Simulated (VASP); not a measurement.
# ZrAg2 (Fm-3m) in VASP: settings compared

The runs below take ZrAg2 through single point, with r2SCAN+rVV10, PBEsol.

All numbers are computed with VASP 6.6.1; they aren't measurements. Logs are shortened: lines on timing, memory, paths and dates and some standing lists are left out, and cuts for length are marked.

### 1 The cell of the first run

Symmetry: Fm-3m, No. 225, cubic system. Conventional cell: a = 6.462 Å, b = 6.462 Å, c = 6.462 Å, α = 90.00°, β = 90.00°, γ = 90.00°. Within 3.7 Å of Zr (site symmetry m-3m) lie 8 Ag at 2.80 Å. Within 3.7 Å of Ag (site symmetry -43m) lie 4 Zr at 2.80 Å and 6 Ag at 3.23 Å.

### 2 Single point, r2SCAN+rVV10

The input, POSCAR:

```
ZrAg2
1.0
    0.0000000000      3.2311193209      3.2311193209
    3.2311193209      0.0000000000      3.2311193209
    3.2311193209      3.2311193209      0.0000000000
Zr Ag
1 2
Direct
    0.0000000000      0.0000000000      0.0000000000
    0.7500000000      0.7500000000      0.7500000000
    0.2500000000      0.2500000000      0.2500000000
```

The input, INCAR.step1:

```
SYSTEM = ZrAg2
PREC     = Accurate       ! precision mode
ENCUT    = 550            ! plane-wave cutoff, eV
ISMEAR   = -1             ! smearing method
SIGMA    = 0.03           ! smearing width, eV
LREAL    = .False.        ! projectors in reciprocal space
LASPH    = .True.         ! aspherical terms in the spheres
NELM     = 120            ! most SCF steps
NBANDS   = 24             ! bands
GGA      = PE             ! functional
ALGO     = Normal         ! electronic algorithm
EDIFF    = 1E-5           ! SCF threshold, eV
LWAVE    = .True.         ! write WAVECAR
LCHARG   = .False.        ! write CHGCAR
GGA_COMPAT= .False.
```

The input, INCAR.step2:

```
SYSTEM = ZrAg2
PREC     = Accurate       ! precision mode
ENCUT    = 550            ! plane-wave cutoff, eV
EDIFF    = 1E-6           ! SCF threshold, eV
ISMEAR   = -1             ! smearing method
SIGMA    = 0.03           ! smearing width, eV
LREAL    = .False.        ! projectors in reciprocal space
LASPH    = .True.         ! aspherical terms in the spheres
NELM     = 120            ! most SCF steps
ALGO     = Normal         ! electronic algorithm
ISIF     = 2              ! what is computed and relaxed
LWAVE    = .False.        ! write WAVECAR
LCHARG   = .False.        ! write CHGCAR
METAGGA  = R2SCAN         ! meta-GGA
LMIXTAU  = .True.       
LUSE_VDW = .True.       
IVDW_NL  = 2            
BPARAM   = 11.95        
CPARAM   = 0.0093       
NBANDS   = 24             ! bands
ISTART   = 1            
GGA_COMPAT= .False.
```

The input, KPOINTS:

```
regular mesh
0
Gamma
  6 6 6
  0 0 0
```

Potentials or basis: VASP PAW PBE potentials, release 64 (Zr_sv, Ag).

The run is started by

```console
$ cat potpaw_PBE.64/Zr_sv/POTCAR potpaw_PBE.64/Ag/POTCAR > POTCAR
$ cp INCAR.step1 INCAR
$ mpirun -np 1 vasp_std > vasp.out
$ cp INCAR.step2 INCAR
$ mpirun -np 1 vasp_std > vasp.out
```

OUTCAR:

```text
SYSTEM = ZrAg2
   PREC = Accurate
   ENCUT = 550
   EDIFF = 1E-6
   ISMEAR = -1
   LREAL = .False.
   LASPH = .True.
   NELM = 120
   ISIF = 2
   METAGGA = R2SCAN
   IVDW_NL = 2
   BPARAM = 11.95
   ISTART = 1

 ion  position               nearest neighbor table
   1  0.000  0.000  0.000-   2 2.80   2 2.80   2 2.80   2 2.80   3 2.80   3 2.80   3 2.80   3 2.80

   2  0.750  0.750  0.750-   1 2.80   1 2.80   1 2.80   1 2.80   3 3.23   3 3.23   3 3.23   3 3.23
                             3 3.23   3 3.23
   3  0.250  0.250  0.250-   1 2.80   1 2.80   1 2.80   1 2.80   2 3.23   2 3.23   2 3.23   2 3.23
                             2 3.23   2 3.23

  LATTYP: Found a face centered cubic cell.
 ALAT       =     6.4622386418

  Lattice vectors:

 A1 = (   0.0000000000,   3.2311193209,   3.2311193209)
 A2 = (   3.2311193209,   0.0000000000,   3.2311193209)
 A3 = (   3.2311193209,   3.2311193209,   0.0000000000)

Analysis of symmetry for initial positions (statically):
=====================================================================
 Subroutine PRICEL returns:
 Original cell was already a primitive cell.

 Routine SETGRP: Setting up the symmetry group for a
 face centered cubic supercell.

 Subroutine GETGRP returns: Found 48 space group operations
 (whereof 48 operations were pure point group operations)
 out of a pool of 48 trial point group operations.

The static configuration has the point symmetry O_h .

Analysis of symmetry for dynamics (positions and initial velocities):
=====================================================================
 Subroutine PRICEL returns:
 Original cell was already a primitive cell.

 Routine SETGRP: Setting up the symmetry group for a
 face centered cubic supercell.

 Subroutine GETGRP returns: Found 48 space group operations
 (whereof 48 operations were pure point group operations)
 out of a pool of 48 trial point group operations.

The dynamic configuration has the point symmetry O_h .

 Subroutine INISYM returns: Found 48 space group operations
 (whereof 48 operations are pure point group operations),
 and found     1 'primitive' translations

----------------------------------------------------------------------------------------

                                     Primitive cell
[... 78 lines left out ...]
   ISPIN  =      1    spin polarized calculation?
   LNONCOLLINEAR =      F non collinear calculations
   LSORBIT =      F    spin-orbit coupling
   LASPH  =      T    aspherical Exc in radial PAW
   ENCUT  =  550.0 eV  40.42 Ry    6.36 a.u.   8.74  8.74  8.74*2*pi/ulx,y,z
   NELM   =    120;   NELMIN=  2; NELMDL=  0     # of ELM steps
   EDIFF  = 0.1E-05   stopping-criterion for ELM
   LREAL  =      F    real-space projection
   EDIFFG = 0.1E-04   stopping-criterion for IOM
   NSW    =      0    number of steps for IOM
   IBRION =     -1    ionic relax: 0-MD 1-quasi-New 2-CG
   NFREE  =      0    steps in history (QN), initial steepest desc. (CG)
   ISIF   =      2    stress and relaxation
   ISYM   =      2    0-nonsym 1-usesym 2-fastsym
   POTIM  = 0.5000    time-step for ionic-motion
   TEBEG  =    0.0;   TEEND  =   0.0 temperature during run
   PSTRESS=    0.0 pullay stress
   NELECT =      34.0000    total number of electrons
   NUPDOWN=      -1.0000    fix difference up-down
   EMIN   =  10.00;   EMAX   =-10.00  energy-range for DOS
   EFERMI =   0.00;   METHOD = LEGACY
   ISMEAR =    -1;   SIGMA  =   0.03  broadening in eV -4-tet -1-fermi 0-gaus
   EFERMI_NEDOS =   21; number of points for ismear=-14 and -15
   IALGO  =     38    algorithm
   IMIX   =      4    mixing-type and parameters
     AMIX     =   0.40;   BMIX     =  1.00
     AMIX_MAG =   1.60;   BMIX_MAG =  1.00
  volume/ion in A,a.u.               =      22.49       151.76
  Fermi-wavevector in a.u.,A,eV,Ry     =   1.302781  2.461899 23.092336  1.697239
  Thomas-Fermi vector in A             =   2.433827
   LORBIT       =      0    0 simple, 1 ext, 2 COOP (PROOUT), +10 PAW based schemes
   METAGGA = R2SCAN    functional components
   LHFCALC =     F    Hartree Fock is set to
   AEXX    =    0.0000 exact exchange contribution
   IVDW_NL    =     2    kernel type
   BPARAM     =11.9500
   IVDW    =     0    specifies the selected vdW correction
   LEPSILON=     F    determine dielectric tensor
   LRPA    =     F    only Hartree local field effects (RPA)
 non-spin polarized calculation
  energy-cutoff  :      550.00
  volume of cell :       67.47
 maximum number of plane-waves:      1994
   NGX = 17   NGY = 17   NGZ = 17

 number of electron      33.9999995 magnetization

 Free energy of the ion-electron system (eV)
  ---------------------------------------------------
  ext. energy  EPLUGINS =         0.00000000
  ---------------------------------------------------
  free energy    TOTEN  =       -62.96859100 eV

  energy without entropy =      -62.95879545  energy(sigma->0) =      -62.96369323

 E-fermi :   6.9691     XC(G=0): -11.5211

 val. band max:        6.9612599464   @ k =   0.5000   0.1667   0.0000
 cond. band min:       7.0374442673   @ k =   0.3333   0.1667   0.0000
 fundamental gap:      0.0761843208
 Fermi energy:         6.9691056567

 k-point     1 :       0.0000    0.0000    0.0000
  band No.  band energies     occupation
      1     -44.3976      2.00000
      2     -21.7432      2.00000
      3     -21.7432      2.00000
      4     -21.7432      2.00000
      5       0.2872      2.00000
      6       0.6745      2.00000
[... 421 lines left out ...]
     23      10.3784      0.00000
     24      15.5778      0.00000

------------------------ aborting loop because EDIFF is reached ----------------------------------------

  FORCE on cell =-STRESS in cart. coord.  units (eV):
  Direction    XX          YY          ZZ          XY          YZ          ZX
  --------------------------------------------------------------------------------------
  -------------------------------------------------------------------------------------
  Total        0.0684796      0.0684796      0.0684796      0.0000000      0.0000000      0.0000000
  in kB        1.6262343      1.6262343      1.6262343      0.0000000      0.0000000      0.0000000
  external PRESSURE =       1.6262343 kB  Pullay stress =       0.0000000 kB

 VOLUME and BASIS-vectors are now :
 -----------------------------------------------------------------------------
  energy-cutoff  :      550.00
  volume of cell :       67.47
      direct lattice vectors                 reciprocal lattice vectors
     0.000000000  3.231119321  3.231119321    -0.154745136  0.154745136  0.154745136
     3.231119321  0.000000000  3.231119321     0.154745136 -0.154745136  0.154745136
     3.231119321  3.231119321  0.000000000     0.154745136  0.154745136 -0.154745136

 POSITION                                       TOTAL-FORCE (eV/Angst)
 -----------------------------------------------------------------------------------
      0.00000      0.00000      0.00000        -0.000000      0.000000     -0.000000
      4.84668      4.84668      4.84668        -0.000000     -0.000000     -0.000000
      1.61556      1.61556      1.61556         0.000000      0.000000      0.000000
 -----------------------------------------------------------------------------------
    total drift:                                0.000000      0.000000      0.000000

  FREE ENERGIE OF THE ION-ELECTRON SYSTEM (eV)
  ---------------------------------------------------
  free  energy   TOTEN  =       -62.9685909969 eV

  energy  without entropy=      -62.9587954550  energy(sigma->0) =      -62.96369323
```

Run time: 3.3 min. Hardware: 1 thread of Intel Xeon 8481C, shared host; peak memory 0.41 GiB.

What came out:

* Free energy: -62.9686 eV
* Pressure: 0.2 GPa
* Band gap on the k mesh: zero (bands 17 and 18 overlap by 0.90 eV)

Levels at points of the mesh, in eV from the Fermi level:
| k point | band 14 | band 15 | band 16 | band 17 | band 18 | band 19 | band 20 | band 21 |
| --- | --- | --- | --- | --- | --- | --- | --- | --- |
| (0.00, 0.00, 0.00) | -4.26 | -4.26 | -0.60 | -0.60 | -0.60 | 2.06 | 2.06 | 5.65 |
| (0.50, 0.00, 0.00) | -5.15 | -4.23 | -2.88 | 0.29 | 0.29 | 1.99 | 1.99 | 2.17 |
| (0.50, 0.50, 0.00) | -4.29 | -2.46 | -1.57 | -1.28 | 1.44 | 1.48 | 1.48 | 1.83 |

Caveat: the PAW data sets were made with another functional, which shifts forces and pressure a little.

### 3 Single point, PBEsol

This run uses another cell than the first one, of 22.17 Å³/atom.

The input, INCAR:

```
SYSTEM = ZrAg2
PREC     = Accurate       ! precision mode
ENCUT    = 500            ! plane-wave cutoff, eV
EDIFF    = 1E-6           ! SCF threshold, eV
ISMEAR   = -1             ! smearing method
SIGMA    = 0.03           ! smearing width, eV
LREAL    = .FALSE.        ! projectors in reciprocal space
LASPH    = .TRUE.         ! aspherical terms in the spheres
NELM     = 120            ! most SCF steps
ALGO     = Normal         ! electronic algorithm
ISIF     = 2              ! what is computed and relaxed
LWAVE    = .FALSE.        ! write WAVECAR
LCHARG   = .FALSE.        ! write CHGCAR
GGA      = PS             ! functional
NBANDS   = 24             ! bands
GGA_COMPAT= .FALSE.
```

The input, KPOINTS:

```
Automatic mesh
0
G
  6 6 6
  0 0 0
```

The input, POSCAR:

```
ZrAg2
1.0
    0.0000000000      3.2156451447      3.2156451447
    3.2156451447      0.0000000000      3.2156451447
    3.2156451447      3.2156451447      0.0000000000
Zr Ag
1 2
Direct
    0.0000000000      0.0000000000      0.0000000000
    0.7500000000      0.7500000000      0.7500000000
    0.2500000000      0.2500000000      0.2500000000
```

Potentials or basis: VASP PAW PBE potentials, release 64 (Zr_sv, Ag).

The run is started by

```console
$ cat potpaw_PBE.64/Zr_sv/POTCAR potpaw_PBE.64/Ag/POTCAR > POTCAR
$ mpirun -np 1 vasp_std > vasp.out
```

Run time: 15 s. Hardware: 1 thread of Intel Xeon 8481C, shared host; peak memory 0.21 GiB.

The run converged. Its results:

```yaml
Free_energy: -14.1719 eV
Pressure: 0.0 GPa
Band_gap_on_the_k_mesh: zero (bands 17 and 18 overlap by 0.81 eV)
```

Levels at points of the mesh, in eV from the Fermi level:
```csv
k point,band 14,band 15,band 16,band 17,band 18,band 19,band 20,band 21
"(0.00, 0.00, 0.00)",-3.98,-3.98,-0.54,-0.54,-0.54,1.89,1.89,5.44
"(0.50, 0.00, 0.00)",-4.86,-4.08,-2.72,0.28,0.28,1.88,1.88,2.11
"(0.50, 0.50, 0.00)",-4.01,-2.45,-1.42,-1.19,1.22,1.49,1.49,1.82
```

Caveat: the PAW data sets were made with another functional, which shifts forces and pressure a little.

The gap in the log of VASP goes by the Fermi energy; the results here count the filled bands.